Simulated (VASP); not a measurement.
# AgBiS3 (Pm-3m) in VASP: single point with LDA

Aim: the single point of AgBiS3 with LDA.

All numbers are computed with VASP 6.6.1; they aren't measurements. Logs are shortened: lines on timing, memory, paths and dates and some standing lists are left out, and cuts for length are marked.

### Step 1. The crystal as given

The structure is cubic, space group Pm-3m (No. 221). The conventional cell has a = 4.694 Å, b = 4.694 Å, c = 4.694 Å, α = 90.00°, β = 90.00°, γ = 90.00°. Around Bi (site symmetry m-3m) lie 12 S at 3.32 Å. Ag (site symmetry m-3m) has 6 S at 2.35 Å as nearest neighbours. S (site symmetry 4/mmm) has 2 Ag at 2.35 Å as nearest neighbours.

The cell was built by a generator and needn't be a form met in nature.

### Step 2. Single point, LDA

INCAR

```
SYSTEM = AgBiS3
ALGO = Normal
EDIFF = 1E-6
ENCUT = 520
GGA = CA
ISIF = 2
ISMEAR = 0
LASPH = .TRUE.
LCHARG = .FALSE.
LREAL = .FALSE.
LWAVE = .FALSE.
NBANDS = 30
NELM = 100
PREC = Accurate
SIGMA = 0.08
```

KPOINTS

```
k-points
0
G
  6 6 6
  0 0 0
```

POSCAR

```
AgBiS3
1.0
   -4.6943591000      0.0000000000      0.0000000000
    0.0000000000     -4.6943591000      0.0000000000
    0.0000000000      0.0000000000      4.6943591000
Bi Ag S
1 1 3
Direct
    0.0000000000      0.0000000000      0.0000000000
    0.5000000000      0.5000000000      0.5000000000
    0.5000000000      0.5000000000      0.0000000000
    0.5000000000      0.0000000000      0.5000000000
    0.0000000000      0.5000000000      0.5000000000
```

Potentials or basis: VASP PAW LDA potentials, release 64 (Bi_d, Ag, S).

Started as:

```
$ cat potpaw_LDA.64/Bi_d/POTCAR potpaw_LDA.64/Ag/POTCAR potpaw_LDA.64/S/POTCAR > POTCAR
$ mpirun -np 1 vasp_std > vasp.out
```

OUTCAR:

```text
SYSTEM = AgBiS3
   EDIFF = 1E-6
   ENCUT = 520
   GGA = CA
   ISIF = 2
   ISMEAR = 0
   LASPH = .TRUE.
   LREAL = .FALSE.
   NELM = 100
   PREC = Accurate

 ion  position               nearest neighbor table
   1  0.000  0.000  0.000-   3 3.32   4 3.32   5 3.32   4 3.32   5 3.32   3 3.32   5 3.32   5 3.32
                             3 3.32   4 3.32   4 3.32   3 3.32
   2  0.500  0.500  0.500-   3 2.35   4 2.35   5 2.35   3 2.35   4 2.35   5 2.35
   3  0.500  0.500  0.000-   2 2.35   2 2.35   1 3.32   1 3.32   1 3.32   1 3.32
   4  0.500  0.000  0.500-   2 2.35   2 2.35   1 3.32   1 3.32   1 3.32   1 3.32
   5  0.000  0.500  0.500-   2 2.35   2 2.35   1 3.32   1 3.32   1 3.32   1 3.32

  LATTYP: Found a simple cubic cell.
 ALAT       =     4.6943591000

  Lattice vectors:

 A1 = (  -4.6943591000,   0.0000000000,   0.0000000000)
 A2 = (   0.0000000000,  -4.6943591000,   0.0000000000)
 A3 = (   0.0000000000,   0.0000000000,   4.6943591000)

Analysis of symmetry for initial positions (statically):
=====================================================================
 Subroutine PRICEL returns:
 Original cell was already a primitive cell.

 Routine SETGRP: Setting up the symmetry group for a
 simple cubic supercell.

 Subroutine GETGRP returns: Found 48 space group operations
 (whereof 48 operations were pure point group operations)
 out of a pool of 48 trial point group operations.

The static configuration has the point symmetry O_h .

Analysis of symmetry for dynamics (positions and initial velocities):
=====================================================================
 Subroutine PRICEL returns:
 Original cell was already a primitive cell.

 Routine SETGRP: Setting up the symmetry group for a
 simple cubic supercell.

 Subroutine GETGRP returns: Found 48 space group operations
 (whereof 48 operations were pure point group operations)
 out of a pool of 48 trial point group operations.

The dynamic configuration has the point symmetry O_h .

 Subroutine INISYM returns: Found 48 space group operations
 (whereof 48 operations are pure point group operations),
 and found     1 'primitive' translations

----------------------------------------------------------------------------------------

                                     Primitive cell

  volume of cell :     103.4496

  direct lattice vectors                    reciprocal lattice vectors
    -4.694359100  0.000000000  0.000000000    -0.213021624  0.000000000  0.000000000
     0.000000000 -4.694359100  0.000000000     0.000000000 -0.213021624  0.000000000
     0.000000000  0.000000000  4.694359100     0.000000000  0.000000000  0.213021624

  length of vectors
     4.694359100  4.694359100  4.694359100     0.213021624  0.213021624  0.213021624

  position of ions in fractional coordinates (direct lattice)
     0.000000000  0.000000000  0.000000000
     0.500000000  0.500000000  0.500000000
     0.500000000  0.500000000  0.000000000
     0.500000000  0.000000000  0.500000000
     0.000000000  0.500000000  0.500000000

  ion indices of the primitive-cell ions
   primitive index   ion index
                 1           1
                 2           2
                 3           3
                 4           4
                 5           5

----------------------------------------------------------------------------------------

 KPOINTS: k-points

Automatic generation of k-mesh.
 Grid dimensions read from file:
 generate k-points for:    6    6    6

 Generating k-lattice:

  Cartesian coordinates                     Fractional coordinates (reciprocal lattice)
    -0.035503604  0.000000000  0.000000000     0.166666667  0.000000000  0.000000000
     0.000000000 -0.035503604  0.000000000     0.000000000  0.166666667  0.000000000
     0.000000000  0.000000000  0.035503604     0.000000000  0.000000000  0.166666667

  Length of vectors
     0.035503604  0.035503604  0.035503604

  Shift w.r.t. Gamma in fractional coordinates (k-lattice)
     0.000000000  0.000000000  0.000000000

 Subroutine IBZKPT returns following result:
 ===========================================

 Found     20 irreducible k-points:

 Following reciprocal coordinates:
            Coordinates               Weight
  0.000000  0.000000  0.000000      1.000000
  0.166667  0.000000  0.000000      6.000000
  0.333333  0.000000  0.000000      6.000000
  0.500000  0.000000  0.000000      3.000000
  0.166667  0.166667  0.000000     12.000000
  0.333333  0.166667  0.000000     24.000000
[... 12 lines left out ...]
  0.500000  0.500000  0.333333      6.000000
  0.500000  0.500000  0.500000      1.000000
   k-points           NKPTS =     20   k-points in BZ     NKDIM =     20   number of bands    NBANDS=     30
   number of dos      NEDOS =    301   number of ions     NIONS =      5
   total plane-waves  NPLWV =  46656
   dimension x,y,z NGX =    36 NGY =   36 NGZ =   36
   dimension x,y,z NGXF=    72 NGYF=   72 NGZF=   72
   ions per type =               1   1   3
   NGX,Y,Z   is equivalent  to a cutoff of  12.75, 12.75, 12.75 a.u.
   NGXF,Y,Z  is equivalent  to a cutoff of  25.50, 25.50, 25.50 a.u.
 SYSTEM =  AgBiS3
   PREC   = accura    normal or accurate (medium, high low for compatibility)
   ISTART =      0    job   : 0-new  1-cont  2-samecut
   ICHARG =      2    charge: 1-file 2-atom 10-const
   ISPIN  =      1    spin polarized calculation?
   LNONCOLLINEAR =      F non collinear calculations
   LSORBIT =      F    spin-orbit coupling
   LASPH  =      T    aspherical Exc in radial PAW
   ENCUT  =  520.0 eV  38.22 Ry    6.18 a.u.   8.73  8.73  8.73*2*pi/ulx,y,z
   NELM   =    100;   NELMIN=  2; NELMDL= -5     # of ELM steps
   EDIFF  = 0.1E-05   stopping-criterion for ELM
   LREAL  =      F    real-space projection
[... 7 lines left out ...]
   TEBEG  =    0.0;   TEEND  =   0.0 temperature during run
   PSTRESS=    0.0 pullay stress
   NELECT =      44.0000    total number of electrons
   NUPDOWN=      -1.0000    fix difference up-down
   EMIN   =  10.00;   EMAX   =-10.00  energy-range for DOS
   EFERMI =   0.00;   METHOD = LEGACY
   ISMEAR =     0;   SIGMA  =   0.08  broadening in eV -4-tet -1-fermi 0-gaus
   EFERMI_NEDOS =   21; number of points for ismear=-14 and -15
   IALGO  =     38    algorithm
   IMIX   =      4    mixing-type and parameters
     AMIX     =   0.40;   BMIX     =  1.00
     AMIX_MAG =   1.60;   BMIX_MAG =  1.00
  volume/ion in A,a.u.               =      20.69       139.62
  Fermi-wavevector in a.u.,A,eV,Ry     =   1.231164  2.326564 20.623249  1.515766
  Thomas-Fermi vector in A             =   2.365985
   LORBIT       =      0    0 simple, 1 ext, 2 COOP (PROOUT), +10 PAW based schemes
   GGA     = CA    functional components
   LHFCALC =     F    Hartree Fock is set to
   AEXX    =    0.0000 exact exchange contribution
   IVDW    =     0    specifies the selected vdW correction
   LEPSILON=     F    determine dielectric tensor
   LRPA    =     F    only Hartree local field effects (RPA)
 non-spin polarized calculation
 Gauss-broadening in eV      SIGMA  =   0.08
  energy-cutoff  :      520.00
  volume of cell :      103.45
 maximum number of plane-waves:      2803
 NGX is ok and might be reduce to    36
   NGX = 17   NGY = 17   NGZ = 17

 number of electron      44.0000004 magnetization

 Free energy of the ion-electron system (eV)
  ---------------------------------------------------
  ext. energy  EPLUGINS =         0.00000000
  ---------------------------------------------------
  free energy    TOTEN  =       -20.69736199 eV

  energy without entropy =      -20.68489979  energy(sigma->0) =      -20.69113089

 E-fermi :   6.1872     XC(G=0): -10.7884

 val. band max:        6.1854286474   @ k =   0.5000   0.5000   0.3333
 cond. band min:       6.2814626100   @ k =   0.5000   0.3333   0.3333
 fundamental gap:      0.0960339626
 Fermi energy:         6.1872171280

 k-point     1 :       0.0000    0.0000    0.0000
  band No.  band energies     occupation
      1     -17.1753      2.00000
      2     -17.1753      2.00000
      3     -17.1692      2.00000
      4     -17.1692      2.00000
      5     -17.1692      2.00000
      6      -7.9067      2.00000
[... 22 lines left out ...]
     29      11.3594      0.00000
     30      13.1924      0.00000

 k-point     2 :       0.1667    0.0000    0.0000
  band No.  band energies     occupation
      1     -17.1752      2.00000
      2     -17.1740      2.00000
      3     -17.1697      2.00000
      4     -17.1697      2.00000
      5     -17.1692      2.00000
      6      -7.7651      2.00000
[... 22 lines left out ...]
     29      12.0034      0.00000
     30      13.3188      0.00000

 k-point     3 :       0.3333    0.0000    0.0000
  band No.  band energies     occupation
      1     -17.1749      2.00000
      2     -17.1714      2.00000
      3     -17.1705      2.00000
      4     -17.1705      2.00000
      5     -17.1691      2.00000
      6      -7.3771      2.00000
[... 22 lines left out ...]
     29      13.6025      0.00000
     30      13.7019      0.00000

 k-point     4 :       0.5000    0.0000    0.0000
  band No.  band energies     occupation
      1     -17.1747      2.00000
      2     -17.1710      2.00000
      3     -17.1710      2.00000
      4     -17.1700      2.00000
      5     -17.1691      2.00000
      6      -7.0106      2.00000
[... 22 lines left out ...]
     29      14.2253      0.00000
     30      14.2317      0.00000

 k-point     5 :       0.1667    0.1667    0.0000
  band No.  band energies     occupation
      1     -17.1745      2.00000
      2     -17.1733      2.00000
      3     -17.1702      2.00000
      4     -17.1696      2.00000
      5     -17.1696      2.00000
      6      -7.6249      2.00000
[... 22 lines left out ...]
     29      12.5156      0.00000
     30      13.8138      0.00000
[... 394 lines left out ...]
     29      13.8574      0.00000
     30      14.4112      0.00000

 k-point    18 :       0.5000    0.3333    0.3333
  band No.  band energies     occupation
      1     -17.1729      2.00000
      2     -17.1729      2.00000
      3     -17.1723      2.00000
      4     -17.1688      2.00000
      5     -17.1675      2.00000
      6      -6.1490      2.00000
[... 22 lines left out ...]
     29      13.8228      0.00000
     30      14.9697      0.00000

 k-point    19 :       0.5000    0.5000    0.3333
  band No.  band energies     occupation
      1     -17.1736      2.00000
      2     -17.1729      2.00000
      3     -17.1729      2.00000
      4     -17.1681      2.00000
      5     -17.1668      2.00000
      6      -5.9223      2.00000
[... 22 lines left out ...]
     29      13.1487      0.00000
     30      15.4857      0.00000

 k-point    20 :       0.5000    0.5000    0.5000
  band No.  band energies     occupation
      1     -17.1735      2.00000
      2     -17.1735      2.00000
      3     -17.1735      2.00000
      4     -17.1668      2.00000
      5     -17.1668      2.00000
      6      -5.7465      2.00000
[... 22 lines left out ...]
     29      12.4291      0.00000
     30      14.8065      0.00000

------------------------ aborting loop because EDIFF is reached ----------------------------------------

  FORCE on cell =-STRESS in cart. coord.  units (eV):
  Direction    XX          YY          ZZ          XY          YZ          ZX
  --------------------------------------------------------------------------------------
  -------------------------------------------------------------------------------------
  Total        0.1437782      0.1437782      0.1437782     -0.0000000     -0.0000000      0.0000000
  in kB        2.2267668      2.2267668      2.2267668     -0.0000000     -0.0000000      0.0000000
  external PRESSURE =       2.2267668 kB  Pullay stress =       0.0000000 kB

 VOLUME and BASIS-vectors are now :
 -----------------------------------------------------------------------------
  energy-cutoff  :      520.00
  volume of cell :      103.45
      direct lattice vectors                 reciprocal lattice vectors
    -4.694359100  0.000000000  0.000000000    -0.213021624  0.000000000  0.000000000
     0.000000000 -4.694359100  0.000000000     0.000000000 -0.213021624  0.000000000
     0.000000000  0.000000000  4.694359100     0.000000000  0.000000000  0.213021624

 POSITION                                       TOTAL-FORCE (eV/Angst)
 -----------------------------------------------------------------------------------
      0.00000      0.00000      0.00000         0.000000      0.000000      0.000000
     -2.34718     -2.34718      2.34718         0.000000      0.000000      0.000000
     -2.34718     -2.34718      0.00000         0.000000      0.000000      0.000000
     -2.34718      0.00000      2.34718         0.000000      0.000000      0.000000
      0.00000     -2.34718      2.34718         0.000000      0.000000      0.000000
 -----------------------------------------------------------------------------------
    total drift:                               -0.000000     -0.000000      0.000000

  FREE ENERGIE OF THE ION-ELECTRON SYSTEM (eV)
  ---------------------------------------------------
  free  energy   TOTEN  =       -20.6973619875 eV

  energy  without entropy=      -20.6848997902  energy(sigma->0) =      -20.69113089
```

Wall time 21 s (1 thread of Intel Xeon 6975P-C (Granite Rapids), shared host); peak memory 0.2 GiB.

Results:

```
Free energy            : -20.6974 eV
Pressure               : 0.2 GPa
Band gap on the k mesh : none (metal or under the smearing width)
```

Caveat: spin-orbit coupling is left out, which moves the levels of the heavy elements.
